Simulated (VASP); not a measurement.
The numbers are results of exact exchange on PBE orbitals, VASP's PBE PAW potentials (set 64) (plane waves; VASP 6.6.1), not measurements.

VASP input:

**KPOINTS**
```
Automatic mesh
0
Gamma
6 6 6
0 0 0
```

### POSCAR
```
SiC
1
    0.0000000000     2.2086880000     2.2086880000
    2.2086880000     0.0000000000     2.2086880000
    2.2086880000     2.2086880000     0.0000000000
Si C
1 1
Direct
  0.0000000000   0.0000000000   0.0000000000
  0.2500000000   0.2500000000   0.2500000000
```

### INCAR
```
SYSTEM = SiC
PREC = Normal
ENCUT = 500
EDIFF = 1E-8
NELM = 1
ALGO = Eigenval
LREAL = .FALSE.
LASPH = .TRUE.
ISMEAR = 0
SIGMA = 0.01
GGA = PE
LWAVE = .FALSE.
LCHARG = .FALSE.
AEXX = 1.0
ALDAC = 0.0
AGGAC = 0.0
LHFCALC = .TRUE.
PRECFOCK = Normal
ISYM = 3
```

POTCAR, in this order: Si_GW C_GW_new (PBE.64 set). Program: vasp_std. Read from the step before: WAVECAR.

The run wrote:

### OUTCAR
```
 ion  position               nearest neighbor table
   1  0.000  0.000  0.000-   2 1.91   2 1.91   2 1.91   2 1.91
   2  0.250  0.250  0.250-   1 1.91   1 1.91   1 1.91   1 1.91
  LATTYP: Found a face centered cubic cell.
 ALAT       =     4.4173760000
 Subroutine PRICEL returns:
 Original cell was already a primitive cell.
 Subroutine GETGRP returns: Found 24 space group operations
The static configuration has the point symmetry T_d .
The dynamic configuration has the point symmetry T_d .
 Subroutine INISYM returns: Found 24 space group operations
 Subroutine IBZKPT returns following result:
 Found     16 irreducible k-points:

 Following reciprocal coordinates:
            Coordinates               Weight
  0.000000  0.000000  0.000000      1.000000
  0.166667  0.000000  0.000000      8.000000
  0.333333  0.000000  0.000000      8.000000
  0.500000  0.000000  0.000000      4.000000
  0.166667  0.166667  0.000000      6.000000
  0.333333  0.166667  0.000000     24.000000
  0.500000  0.166667  0.000000     24.000000
 -0.333333  0.166667  0.000000     24.000000
 -0.166667  0.166667  0.000000     12.000000
  0.333333  0.333333  0.000000      6.000000
  0.500000  0.333333  0.000000     24.000000
 -0.333333  0.333333  0.000000     12.000000
  0.500000  0.500000  0.000000      3.000000
  0.500000  0.333333  0.166667     24.000000
 -0.333333  0.333333  0.166667     24.000000
 -0.333333  0.500000  0.166667     12.000000
 Subroutine IBZKPT_HF returns following result:
   k-points           NKPTS =     16   k-points in BZ     NKDIM =    216   number of bands    NBANDS=      8
   number of dos      NEDOS =    301   number of ions     NIONS =      2
   total plane-waves  NPLWV =   5832
   dimension x,y,z NGX =    18 NGY =   18 NGZ =   18
   dimension x,y,z NGXF=    36 NGYF=   36 NGZF=   36
   ions per type =               1   1
   PREC   = normal    normal or accurate (medium, high low for compatibility)
...
```

File OSZICAR:
```
       N       E                     dE             d eps       ncg     rms          rms(c)
EIG:   1    -0.250657708827E+02   -0.25066E+02    0.00000E+00     0   0.000E+00
   1 F= -.25065771E+02 E0= -.25065771E+02  d E =-.227839E-42
```

**OUTCAR**
```
------------------------ aborting loop because EDIFF is reached ----------------------------------------
  volume of cell :       21.55
      direct lattice vectors                 reciprocal lattice vectors
     0.000000000  2.208688000  2.208688000    -0.226378737  0.226378737  0.226378737
     2.208688000  0.000000000  2.208688000     0.226378737 -0.226378737  0.226378737
     2.208688000  2.208688000  0.000000000     0.226378737  0.226378737 -0.226378737
  FREE ENERGIE OF THE ION-ELECTRON SYSTEM (eV)
  ---------------------------------------------------
  free  energy   TOTEN  =       -25.0657708827 eV

  energy  without entropy=      -25.0657708827  energy(sigma->0) =      -25.06577088

  exchange ACFDT corr.  =         0.00000000  see jH, gK, PRB 81, 115126
```
(Selected blocks of OUTCAR.)

The total energy here holds exact exchange and no correlation energy. The 6 × 6 × 6 mesh is coarse, and exact exchange converges slowly with k-points.

The compound is SiC in the zinc blende structure. This cell is one point of a volume scan, at 1.04 of the reference volume.
